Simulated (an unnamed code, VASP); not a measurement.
# Sc2NO2: VASP beside the unnamed code, part 2 of 2

One calculation is typed for both programs; each brings its own data sets. How far apart do they land? Of the first pair: The structure shown is the end of the unnamed-code relaxation below.

VASP 6.6.1 and the unnamed code.

So far. Step 3 (VASP: single point, PBEsol, relaxed cell, pair 1): The run ends at a pressure of 0.20 GPa, with forces up to 0.089 eV/Å.

## 5. The unnamed code: relaxation, PBEsol

Level of this step: the unnamed code beside VASP: Kohn-Sham DFT, plane waves, PBEsol (unnamed code).

The two programs are compared at the cell with which this relaxation starts, whose forces are those of its first step.

The structure compared here is the start of the unnamed-code relaxation; VASP solves that cell, so the two are compared at the walk's first step.

File input.yaml:

```yaml
crystal:
  lattice:
    - [3.35, 0.0, 0.0]
    - [-1.675, 2.90119, 0.0]
    - [0.0, 0.0, 20.0]
  atoms:
    - { symbol: "N", position: [0.0, 0.0, 0.5] }
    - { symbol: Sc, position: [0.333333, 0.666667, 0.56] }
    - { symbol: Sc, position: [0.666667, 0.333333, 0.44] }
    - { symbol: O, position: [0.666667, 0.333333, 0.61] }
    - { symbol: O, position: [0.333333, 0.666667, 0.39] }
  periodic: [true, true, false]
kpoints:
  mp_grid: { grid: [9, 9, 1] }
hamiltonian:
  xc: pbesol
scf:
  occupations: { method: gaussian, width: 0.1 }
output:
  forces: true
  stress: true
  eigenvalues: true
relax:
  adjacent_minimum: "off"
  f_tol: 0.05
  max_steps: 80
  cell: { stress_2d_tol: 0.02 }
```

Started as:

```bash
$ dft run input.yaml --threads 8 --pin off --max-ram 14336MiB --backend cpu --events-out ev --progress --plain --runs-dir out
```

Numbers of over 12 decimals in the logs are rounded to 6 here.

What it wrote:

```text
[...]
cell:  # Å, volume = 291.4038 Å³
    - [3.212725, 0, 0]
    - [-1.606362, 2.782301, 0]
    - [0, 0, 32.6]
  atoms:
    - { symbol: N, position: [0, 0, 0.306748] }
    - { symbol: Sc, position: [0.333333, 0.666667, 0.349679] }
    - { symbol: Sc, position: [0.666667, 0.333333, 0.263818] }
    - { symbol: O, position: [0.666667, 0.333333, 0.373619] }
    - { symbol: O, position: [0.333333, 0.666667, 0.239878] }
[key lines of the parts left out:]
SCF converged after 7 iterations
Free energy (F): -5729.979681 eV
Fermi energy:    -7.321829 eV
P = ½ c Tr σ = -0.0061 N/m
```

It took 11 s on 8 threads of Arm Neoverse V2, shared host; peak memory 0.85 GiB.

## 6. VASP: single point, PBEsol, start cell, pair 2

The same cell, functional, mesh and smearing now go to VASP, with its own data sets.

File INCAR:

```
SYSTEM = Sc2NO2
PREC = Accurate
ENCUT = 520
EDIFF = 1E-06
NELM = 120
ISMEAR = 0
SIGMA = 0.1
LREAL = .FALSE.
ALGO = Normal
GGA = PS
NBANDS = 25
LASPH = .TRUE.
LORBIT = 11
LWAVE = .FALSE.
LCHARG = .FALSE.
ISIF = 2
LDIPOL = .TRUE.
IDIPOL = 3
DIPOL = 0.5 0.5 0.307
LVHAR = .TRUE.
GGA_COMPAT = .FALSE.
NELMDL = -8
KPAR = 2
```

File POSCAR:

```
Sc2NO2
1.0
    3.3500030000      0.0000000000      0.0000000000
   -1.6750010000      2.9011880000      0.0000000000
    0.0000000000      0.0000000000     32.6000000000
N Sc O
1 2 2
Direct
    0.0000000000      0.0000000000      0.3067484663
    0.3333333333      0.6666666667      0.3435582822
    0.6666666667      0.3333333333      0.2699386503
    0.6666666667      0.3333333333      0.3742331288
    0.3333333333      0.6666666667      0.2392638037
```

File KPOINTS:

```
Automatic mesh
0
Gamma
9 9 1
0 0 0
```

Potentials, in the order of the species: N, Sc_sv and O (PBE family, release 64).

Started as:

```bash
$ mpirun -np 2 vasp_std
```

What it wrote:

```text
[banner, memory and clock lines left out]
running    2 mpi-ranks, on    1 nodes
[...]
[... a notice as in an earlier step ...]

 LDA part: xc-table for (Slater+PW92), standard interpolation
 POSCAR, INCAR and KPOINTS ok, starting setup
[...]
entering main loop
       N       E                     dE             d eps       ncg     rms          rms(c)
DAV:   1     0.609627645500E+03    0.60963E+03   -0.16729E+04   744   0.121E+03
DAV:   2     0.769587208854E+02   -0.53267E+03   -0.52387E+03   848   0.468E+02
DAV:   3    -0.425663706243E+02   -0.11953E+03   -0.11513E+03  1040   0.199E+02
DAV:   4    -0.514875249209E+02   -0.89212E+01   -0.88616E+01   879   0.527E+01
[...]
DAV:  23    -0.433039544903E+02   -0.21648E-04   -0.90214E-07   597   0.967E-03    0.202E-03
DAV:  24    -0.433039696101E+02   -0.15120E-04   -0.93060E-07   613   0.852E-03    0.179E-03
DAV:  25    -0.433039705563E+02   -0.94620E-06   -0.14017E-07   549   0.358E-03
   1 F= -.43303971E+02 E0= -.43295188E+02  d E =-.175652E-01
```

OUTCAR, selected parts (step 6):

```text
  Total       -7.0116783     -7.0116797     -1.1678859     -0.0000012     -0.0000000     -0.0000000
  in kB      -35.4563392    -35.4563466     -5.9057131     -0.0000061     -0.0000000     -0.0000000
  external PRESSURE =     -25.6061330 kB  Pullay stress =       0.0000000 kB

 POSITION                                       TOTAL-FORCE (eV/Angst)
 -----------------------------------------------------------------------------------
      0.00000      0.00000     10.00000         0.000000      0.000000     -0.000000
      0.00000      1.93413     11.20000        -0.000000      0.000000      3.497154
      1.67500      0.96706      8.80000         0.000000     -0.000000     -3.497154
      1.67500      0.96706     12.20000         0.000000      0.000000     -2.155804
      0.00000      1.93413      7.80000        -0.000000     -0.000000      2.155804
 -----------------------------------------------------------------------------------
    total drift:                                0.000000     -0.000000      0.000138

  FREE ENERGIE OF THE ION-ELECTRON SYSTEM (eV)
  ---------------------------------------------------
  free  energy   TOTEN  =       -43.3039705563 eV

  energy  without entropy=      -43.2864053467  energy(sigma->0) =      -43.29518795

[... 3 further parts left out ...]
[key lines of the parts left out:]
E-fermi :  -6.1613
```

The run ends at a pressure of -2.56 GPa, with forces up to 3.5 eV/Å.

## 7. Side by side

What differs besides the data sets and the points named for the pairs above, as far as they apply: the unnamed code takes its cutoff from its data sets, VASP runs at 520 eV. Total energies have different zeros and are not compared.

Forces (eV/Å; atoms numbered as in POSCAR):

```
atom       unnamed x, y, z          VASP x, y, z
  N1   0.000, 0.000, 0.000   0.000, 0.000, 0.000
 Sc2   0.000, 0.000, 3.495   0.000, 0.000, 3.497
 Sc3  0.000, 0.000, -3.495  0.000, 0.000, -3.497
  O4  0.000, 0.000, -2.211  0.000, 0.000, -2.156
  O5   0.000, 0.000, 2.211   0.000, 0.000, 2.156
```

The forces differ by 20 meV/Å r.m.s., which is 1.3 % of the r.m.s. force of 1.500 eV/Å (both taken over all components). Where the cell holds vacuum, a pressure given here is an average over it and none of the material.

## 8. The unnamed code: relaxation, PBEsol

This run makes the geometry at which the two programs are then compared.

The structure compared here is the end of the unnamed-code relaxation.

This is the run of step 5 again, met here at its other cell.

## 9. VASP: single point, PBEsol, relaxed cell, pair 3

The same cell, functional, mesh and smearing now go to VASP, with its own data sets.

INCAR is that of step 6.

File POSCAR:

```
Sc2NO2
1.0
    3.2127247191      0.0000000000      0.0000000000
   -1.6063623595      2.7823012221      0.0000000000
    0.0000000000      0.0000000000     32.6000000000
N Sc O
1 2 2
Direct
    0.0000000000      0.0000000000      0.3067484663
    0.3333333333      0.6666666667      0.3496789620
    0.6666666667      0.3333333333      0.2638179706
    0.6666666667      0.3333333333      0.3736186625
    0.3333333333      0.6666666667      0.2398782701
```

KPOINTS is that of step 6.

Started as:

```bash
$ mpirun -np 2 vasp_std
```

What it wrote:

```text
[... set-up lines as in an earlier step ...]
 entering main loop
       N       E                     dE             d eps       ncg     rms          rms(c)
DAV:   1     0.622899339473E+03    0.62290E+03   -0.17102E+04   744   0.123E+03
DAV:   2     0.677032699987E+02   -0.55520E+03   -0.54753E+03   864   0.485E+02
DAV:   3    -0.455599433268E+02   -0.11326E+03   -0.10813E+03  1000   0.204E+02
DAV:   4    -0.526575295353E+02   -0.70976E+01   -0.68651E+01   903   0.526E+01
[...]
DAV:  27    -0.443402713246E+02   -0.19968E-05   -0.94552E-08   469   0.222E-03    0.154E-04
DAV:  28    -0.443402723368E+02   -0.10122E-05   -0.39710E-08   380   0.221E-03    0.135E-04
DAV:  29    -0.443402727004E+02   -0.36353E-06   -0.20544E-08   359   0.139E-03
   1 F= -.44340273E+02 E0= -.44329572E+02  d E =-.214022E-01
```

From OUTCAR (step 9):

```text
  Total        0.4457818      0.4457818      0.1735123      0.0000000      0.0000000      0.0000000
  in kB        2.4509683      2.4509683      0.9539937      0.0000000      0.0000000      0.0000000
  external PRESSURE =       1.9519768 kB  Pullay stress =       0.0000000 kB

 POSITION                                       TOTAL-FORCE (eV/Angst)
 -----------------------------------------------------------------------------------
      0.00000      0.00000     10.00000        -0.000000     -0.000000      0.000000
     -0.00000      1.85487     11.39953        -0.000000      0.000000     -0.041151
      1.60636      0.92743      8.60047         0.000000     -0.000000      0.041151
      1.60636      0.92743     12.17997        -0.000000      0.000000      0.084201
     -0.00000      1.85487      7.82003        -0.000000     -0.000000     -0.084201
 -----------------------------------------------------------------------------------
    total drift:                               -0.000000     -0.000000     -0.000016

  FREE ENERGIE OF THE ION-ELECTRON SYSTEM (eV)
  ---------------------------------------------------
  free  energy   TOTEN  =       -44.3402727004 eV

  energy  without entropy=      -44.3188704880  energy(sigma->0) =      -44.32957159

[... 1 part as in an earlier step ...]

[... 2 further parts left out ...]
[key lines of the parts left out:]
E-fermi :  -5.2925
```

The run ends at a pressure of 0.20 GPa, with forces up to 0.084 eV/Å.

## 10. Side by side

Forces (eV/Å; atoms numbered as in POSCAR):

```
atom       unnamed x, y, z          VASP x, y, z
  N1   0.000, 0.000, 0.000   0.000, 0.000, 0.000
 Sc2   0.000, 0.000, 0.001  0.000, 0.000, -0.041
 Sc3  0.000, 0.000, -0.001   0.000, 0.000, 0.041
  O4  0.000, 0.000, -0.001   0.000, 0.000, 0.084
  O5   0.000, 0.000, 0.001  0.000, 0.000, -0.084
```

The forces differ by 35 meV/Å r.m.s., where the r.m.s. force is 0.001 eV/Å in the unnamed code and 0.034 eV/Å in VASP: the atoms lie near their places of rest in the unnamed code, so a percentage would say little (all taken over all components). Where the cell holds vacuum, a pressure given here is an average over it and none of the material.

## 11. Summary of results

| Property | Result |
| --- | --- |
| r.m.s. force difference (single point, PBEsol, relaxed cell, pair 1) | 34 meV/Å |
| r.m.s. force difference (single point, PBEsol, start cell, pair 2) | 1.3 % of the r.m.s. force |
| r.m.s. force difference (single point, PBEsol, relaxed cell, pair 3) | 35 meV/Å |

What this shows: The r.m.s. force difference is 35 meV/Å (single point, PBEsol, relaxed cell, pair 3), beyond the 12 meV/Å picked in this series as the mark of a large difference. What causes the difference of the single point, PBEsol, relaxed cell, pair 1 pair stays open here. What causes the difference of the single point, PBEsol, relaxed cell, pair 3 pair stays open here. 2 further pairs of this series are not shown here. How closely two codes agree says nothing of how well the functional describes the real material.

[Lines on the potential files, build, host, timing and source positions are cut from VASP's logs without a mark.]

[Logs are printed without paths, hosts, clocks, repeated set-up lines and the standing remarks that a program may print on its own settings, such as how far it seeks lower states.]

[Hosts, paths, dates, database ids (printed as entryN), source tags and the programs' standing remarks are cut or masked in the printed files.]

[VASP runs that did not converge can be left out without a line of their own.]
